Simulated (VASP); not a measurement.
# RuF5 (P6/mmm) in VASP: single point with PBE

Aim: the single point of RuF5 with PBE.

All numbers are computed with VASP 6.6.1; they aren't measurements. Logs are shortened: lines on timing, memory, paths and dates and some standing lists are left out, and cuts for length are marked.

### Step 1. The cell of the first run

Symmetry: P6/mmm, No. 191, hexagonal system. The conventional cell has a = 4.404 Å, b = 4.404 Å, c = 6.754 Å, α = 90.00°, β = 90.00°, γ = 120.00°. Ru (site symmetry 6/mmm) has 8 F at 1.84 to 2.20 Å within 2.4 Å. F (site symmetry mmm) has 8 F at 2.20 to 2.87 Å and 2 Ru at 2.20 Å within 2.9 Å. Within 2.4 Å of F (site symmetry 6mm) lie 1 Ru at 1.84 Å.

The cell was generated, and may not be a known phase.

### Step 2. Single point, PBE, collinear spin, ferromagnetic start

The input, INCAR:

```
  PREC = Accurate
  ENCUT = 600
  EDIFF = 1E-6
  ISMEAR = 0
  SIGMA = 0.1
  LREAL = F
  LASPH = T
  NELM = 200
  ALGO = Normal
  ISIF = 2
  LWAVE = F
  LCHARG = F
  ISPIN = 2
  MAGMOM = 1.7 0.21 0.21 0.21 0.21 0.21
  LORBIT = 11
  LMAXMIX = 4
  GGA = PE
  NBANDS = 38
  GGA_COMPAT = F
  KPAR = 4
```

The input, KPOINTS:

```
regular mesh
0
Gamma
  12 12 6
```

The input, POSCAR:

```
RuF5
1.0
    4.4043689224      0.0000000000      0.0000000000
   -2.2021844612      3.8142953744      0.0000000000
    0.0000000000      0.0000000000      6.7541482077
Ru F
1 5
Direct
    0.0000000000      0.0000000000      0.5000000000
    0.5000000000      0.0000000000      0.5000000000
    0.0000000000      0.5000000000      0.5000000000
    0.5000000000      0.5000000000      0.5000000000
    0.0000000000      0.0000000000      0.2282194829
    0.0000000000      0.0000000000      0.7717805171
```

Potentials or basis: VASP PAW PBE potentials, release 64 (Ru_pv, F).

Run with:

```bash
$ cat potpaw_PBE.64/Ru_pv/POTCAR potpaw_PBE.64/F/POTCAR > POTCAR
$ mpirun -np 4 vasp_std > vasp.out
```

OUTCAR:

```text
PREC = Accurate
   ENCUT = 600
   EDIFF = 1E-6
   ISMEAR = 0
   LREAL = F
   LASPH = T
   NELM = 200
   ISIF = 2
   ISPIN = 2
   LORBIT = 11
   GGA = PE

 ion  position               nearest neighbor table
   1  0.000  0.000  0.500-   5 1.84   6 1.84   3 2.20   4 2.20   3 2.20   4 2.20   2 2.20   2 2.20

   2  0.500  0.000  0.500-   1 2.20   1 2.20
   3  0.000  0.500  0.500-   1 2.20   1 2.20
   4  0.500  0.500  0.500-   1 2.20   1 2.20
   5  0.000  0.000  0.228-   1 1.84
   6  0.000  0.000  0.772-   1 1.84

  LATTYP: Found a hexagonal cell.
 ALAT       =     4.4043689224
 C/A-ratio  =     1.5335110039

  Lattice vectors:

 A1 = (   4.4043689224,   0.0000000000,   0.0000000000)
 A2 = (  -2.2021844612,   3.8142953744,   0.0000000000)
 A3 = (   0.0000000000,   0.0000000000,   6.7541482077)

Analysis of symmetry for initial positions (statically):
=====================================================================
 Subroutine PRICEL returns:
 Original cell was already a primitive cell.

 Routine SETGRP: Setting up the symmetry group for a
 hexagonal supercell.

 Subroutine GETGRP returns: Found 24 space group operations
 (whereof 24 operations were pure point group operations)
 out of a pool of 24 trial point group operations.

The static configuration has the point symmetry D_6h.

Analysis of symmetry for dynamics (positions and initial velocities):
=====================================================================
 Subroutine PRICEL returns:
 Original cell was already a primitive cell.

 Routine SETGRP: Setting up the symmetry group for a
 hexagonal supercell.

 Subroutine GETGRP returns: Found 24 space group operations
 (whereof 24 operations were pure point group operations)
 out of a pool of 24 trial point group operations.

The dynamic configuration has the point symmetry D_6h.

Analysis of structural, dynamic, and magnetic symmetry:
=====================================================================
 Subroutine PRICEL returns:
 Original cell was already a primitive cell.

 Routine SETGRP: Setting up the symmetry group for a
 hexagonal supercell.

 Subroutine GETGRP returns: Found 24 space group operations
 (whereof 24 operations were pure point group operations)
 out of a pool of 24 trial point group operations.

The overall configuration has the point symmetry D_6h.

 Subroutine INISYM returns: Found 24 space group operations
 (whereof 24 operations are pure point group operations),
 and found     1 'primitive' translations

----------------------------------------------------------------------------------------

                                     Primitive cell

  volume of cell :     113.4667

  direct lattice vectors                    reciprocal lattice vectors
     4.404368922  0.000000000  0.000000000     0.227047284  0.131085810  0.000000000
    -2.202184461  3.814295374  0.000000000     0.000000000  0.262171621  0.000000000
     0.000000000  0.000000000  6.754148208     0.000000000  0.000000000  0.148057160

  length of vectors
     4.404368922  4.404368922  6.754148208     0.262171621  0.262171621  0.148057160

  position of ions in fractional coordinates (direct lattice)
     0.000000000  0.000000000  0.500000000
     0.500000000  0.000000000  0.500000000
     0.000000000  0.500000000  0.500000000
     0.500000000  0.500000000  0.500000000
     0.000000000  0.000000000  0.228219483
     0.000000000  0.000000000  0.771780517

  ion indices of the primitive-cell ions
   primitive index   ion index
                 1           1
                 2           2
                 3           3
                 4           4
                 5           5
                 6           6

----------------------------------------------------------------------------------------

 KPOINTS: regular mesh

Automatic generation of k-mesh.
 Grid dimensions read from file:
 generate k-points for:   12   12    6

 Generating k-lattice:

  Cartesian coordinates                     Fractional coordinates (reciprocal lattice)
     0.018920607  0.010923818  0.000000000     0.083333333  0.000000000  0.000000000
     0.000000000  0.021847635  0.000000000     0.000000000  0.083333333  0.000000000
     0.000000000  0.000000000  0.024676193     0.000000000  0.000000000  0.166666667

  Length of vectors
     0.021847635  0.021847635  0.024676193

  Shift w.r.t. Gamma in fractional coordinates (k-lattice)
     0.000000000  0.000000000  0.000000000

 Subroutine IBZKPT returns following result:
 ===========================================

 Found     76 irreducible k-points:

 Following reciprocal coordinates:
            Coordinates               Weight
  0.000000  0.000000  0.000000      1.000000
  0.083333 -0.000000  0.000000      6.000000
  0.166667  0.000000  0.000000      6.000000
  0.250000  0.000000  0.000000      6.000000
  0.333333  0.000000  0.000000      6.000000
  0.416667  0.000000  0.000000      6.000000
[... 16 lines left out ...]
  0.250000  0.000000  0.166667     12.000000
  0.333333  0.000000  0.166667     12.000000
 [... further k-points ...]
   k-points           NKPTS =     76   k-points in BZ     NKDIM =     76   number of bands    NBANDS=     38
   number of dos      NEDOS =    301   number of ions     NIONS =      6
   total plane-waves  NPLWV =  69984
   dimension x,y,z NGX =    36 NGY =   36 NGZ =   54
   dimension x,y,z NGXF=    72 NGYF=   72 NGZF=  108
   ions per type =               1   5
   NGX,Y,Z   is equivalent  to a cutoff of  13.59, 13.59, 13.29 a.u.
   NGXF,Y,Z  is equivalent  to a cutoff of  27.18, 27.18, 26.58 a.u.
 SYSTEM =  unknown system
   PREC   = accura    normal or accurate (medium, high low for compatibility)
   ISTART =      0    job   : 0-new  1-cont  2-samecut
   ICHARG =      2    charge: 1-file 2-atom 10-const
   ISPIN  =      2    spin polarized calculation?
   LNONCOLLINEAR =      F non collinear calculations
   LSORBIT =      F    spin-orbit coupling
   LASPH  =      T    aspherical Exc in radial PAW
   ENCUT  =  600.0 eV  44.10 Ry    6.64 a.u.   8.80  8.80 13.49*2*pi/ulx,y,z
   NELM   =    200;   NELMIN=  2; NELMDL= -5     # of ELM steps
   EDIFF  = 0.1E-05   stopping-criterion for ELM
   LREAL  =      F    real-space projection
[... 7 lines left out ...]
   TEBEG  =    0.0;   TEEND  =   0.0 temperature during run
   PSTRESS=    0.0 pullay stress
   NELECT =      49.0000    total number of electrons
   NUPDOWN=      -1.0000    fix difference up-down
   EMIN   =  10.00;   EMAX   =-10.00  energy-range for DOS
   EFERMI =   0.00;   METHOD = LEGACY
   ISMEAR =     0;   SIGMA  =   0.10  broadening in eV -4-tet -1-fermi 0-gaus
   EFERMI_NEDOS =   21; number of points for ismear=-14 and -15
   IALGO  =     38    algorithm
   IMIX   =      4    mixing-type and parameters
     AMIX     =   0.40;   BMIX     =  1.00
     AMIX_MAG =   1.60;   BMIX_MAG =  1.00
  volume/ion in A,a.u.               =      18.91       127.62
  Fermi-wavevector in a.u.,A,eV,Ry     =   1.237421  2.338386 20.833372  1.531210
  Thomas-Fermi vector in A             =   2.371988
   LORBIT       =     11    0 simple, 1 ext, 2 COOP (PROOUT), +10 PAW based schemes
   GGA     = PE    functional components
   LHFCALC =     F    Hartree Fock is set to
   AEXX    =    0.0000 exact exchange contribution
   IVDW    =     0    specifies the selected vdW correction
   LEPSILON=     F    determine dielectric tensor
   LRPA    =     F    only Hartree local field effects (RPA)
 spin polarized calculation
 Gauss-broadening in eV      SIGMA  =   0.10
  energy-cutoff  :      600.00
  volume of cell :      113.47
 maximum number of plane-waves:      3816
 NGX is ok and might be reduce to    36
   NGX = 17   NGY = 17   NGZ = 27

 number of electron      48.9999989 magnetization       3.4349360

 Free energy of the ion-electron system (eV)
  ---------------------------------------------------
  ext. energy  EPLUGINS =         0.00000000
  ---------------------------------------------------
  free energy    TOTEN  =       -24.90268823 eV

  energy without entropy =      -24.88402575  energy(sigma->0) =      -24.89335699

 E-fermi :  -2.9050     XC(G=0):  -7.2994

 val. band max:       -2.9238548167   @ k =   0.1667   0.1667   0.5000
 cond. band min:      -2.9026954654   @ k =   0.1667   0.0833   0.0000
 fundamental gap:      0.0211593513
 Fermi energy:        -2.9050314184

 spin component 1

 k-point     1 :       0.0000    0.0000    0.0000
  band No.  band energies     occupation
      1     -48.2846      1.00000
      2     -48.0611      1.00000
      3     -48.0611      1.00000
      4     -25.8625      1.00000
      5     -25.4043      1.00000
      6     -24.8398      1.00000
[... 28 lines left out ...]
     35      12.8214      0.00000
     36      13.5572      0.00000
[... 866 lines left out ...]
      6     -24.8442      1.00000
[... 28 lines left out ...]
     35      11.5865      0.00000
     36      11.6538      0.00000

 [... further k-points ...]

 spin component 2

 k-point     1 :       0.0000    0.0000    0.0000
  band No.  band energies     occupation
      1     -46.5044      1.00000
      2     -46.1161      1.00000
      3     -46.1161      1.00000
      4     -25.5289      1.00000
      5     -24.9708      1.00000
      6     -24.3782      1.00000
[... 28 lines left out ...]
     35      12.8846      0.00000
     36      13.7361      0.00000
[... 866 lines left out ...]
      6     -24.3827      1.00000
[... 28 lines left out ...]
     35      11.7921      0.00000
     36      11.8784      0.00000

 [... further k-points ...]

 [bands above 36 left out]

------------------------ aborting loop because EDIFF is reached ----------------------------------------

  FORCE on cell =-STRESS in cart. coord.  units (eV):
  Direction    XX          YY          ZZ          XY          YZ          ZX
  --------------------------------------------------------------------------------------
  -------------------------------------------------------------------------------------
  Total       -0.1447100     -0.1447100      0.3950024      0.0000000     -0.0000000      0.0000000
  in kB       -2.0433400     -2.0433400      5.5775274      0.0000000     -0.0000000      0.0000000
  external PRESSURE =       0.4969491 kB  Pullay stress =       0.0000000 kB

 VOLUME and BASIS-vectors are now :
 -----------------------------------------------------------------------------
  energy-cutoff  :      600.00
  volume of cell :      113.47
      direct lattice vectors                 reciprocal lattice vectors
     4.404368922  0.000000000  0.000000000     0.227047284  0.131085810  0.000000000
    -2.202184461  3.814295374  0.000000000     0.000000000  0.262171621  0.000000000
     0.000000000  0.000000000  6.754148208     0.000000000  0.000000000  0.148057160

 POSITION                                       TOTAL-FORCE (eV/Angst)
 -----------------------------------------------------------------------------------
      0.00000      0.00000      3.37707        -0.000000      0.000000      0.000000
      2.20218      0.00000      3.37707        -0.000000      0.000000      0.000000
     -1.10109      1.90715      3.37707        -0.000000      0.000000      0.000000
      1.10109      1.90715      3.37707        -0.000000      0.000000      0.000000
      0.00000      0.00000      1.54143         0.000000      0.000000     -0.172909
      0.00000      0.00000      5.21272        -0.000000     -0.000000      0.172909
 -----------------------------------------------------------------------------------
    total drift:                                0.000000     -0.000000      0.000000

  FREE ENERGIE OF THE ION-ELECTRON SYSTEM (eV)
  ---------------------------------------------------
  free  energy   TOTEN  =       -24.9026882326 eV

  energy  without entropy=      -24.8840257481  energy(sigma->0) =      -24.89335699

 total charge

# of ion       s       p       d       tot
------------------------------------------
    1        0.257   6.276   5.403  11.935
    2        1.751   4.244   0.000   5.995
    3        1.751   4.244   0.000   5.995
    4        1.751   4.244   0.000   5.995
    5        1.747   4.263   0.000   6.010
    6        1.747   4.263   0.000   6.010
--------------------------------------------------
tot          9.005  27.534   5.403  41.941

 magnetization (x)

# of ion       s       p       d       tot
------------------------------------------
    1        0.011   0.014   2.243   2.268
    2        0.005   0.173   0.000   0.178
    3        0.005   0.173   0.000   0.178
    4        0.005   0.173   0.000   0.178
    5        0.001   0.233   0.000   0.234
    6        0.001   0.233   0.000   0.234
--------------------------------------------------
tot          0.028   0.999   2.243   3.270
```

It took 3.8 min on 4 MPI ranks of AMD EPYC 7R13 (Zen 3), shared host; peak memory 0.66 GiB.

What came out:

```
Free energy                                           : -24.9027 eV
Pressure                                              : 0.0 GPa
Largest force                                         : 0.173 eV/Å
Net moment                                            : 3.43 μB per cell
Site moments                                          : Ru +2.27; F +0.18, +0.23 (each value once) μB
Valence electrons inside the program's atomic spheres : Ru 11.94; F 6.00, 6.01 (each value once)
```

Forces in eV/Å, atoms in the order of the input:
```
Ru   0.000  0.000  0.000
F    0.000  0.000  0.000
F    0.000  0.000  0.000
F    0.000  0.000  0.000
F    0.000  0.000 -0.173
F    0.000  0.000  0.173
```

Levels at points of the mesh, in eV from the Fermi level:
Spin up:
| k point | band 23 | band 24 | band 25 | band 26 | band 27 | band 28 | band 29 | band 30 |
| --- | --- | --- | --- | --- | --- | --- | --- | --- |
| (0.00, 0.00, 0.00) | -2.03 | -0.72 | -0.72 | -0.40 | -0.40 | 1.34 | 6.60 | 7.12 |
| (0.50, 0.00, 0.00) | -1.36 | -0.68 | -0.58 | -0.48 | 1.09 | 3.01 | 7.12 | 9.46 |
| (0.00, 0.00, 0.50) | -2.03 | -0.76 | -0.76 | -0.40 | -0.40 | 1.46 | 7.12 | 7.71 |
| (0.50, 0.00, 0.50) | -1.36 | -0.68 | -0.61 | -0.52 | 1.09 | 3.18 | 7.12 | 9.95 |
Spin down:
| k point | band 20 | band 21 | band 22 | band 23 | band 24 | band 25 | band 26 | band 27 |
| --- | --- | --- | --- | --- | --- | --- | --- | --- |
| (0.00, 0.00, 0.00) | -1.80 | -1.80 | -0.42 | -0.42 | 0.21 | 0.21 | 0.91 | 0.91 |
| (0.50, 0.00, 0.00) | -2.04 | -2.01 | -1.61 | -0.04 | 0.29 | 1.06 | 1.23 | 2.34 |
| (0.00, 0.00, 0.50) | -1.80 | -1.80 | -0.42 | -0.42 | 0.21 | 0.21 | 0.88 | 0.88 |
| (0.50, 0.00, 0.50) | -2.07 | -2.01 | -1.62 | -0.04 | 0.30 | 1.03 | 1.19 | 2.34 |
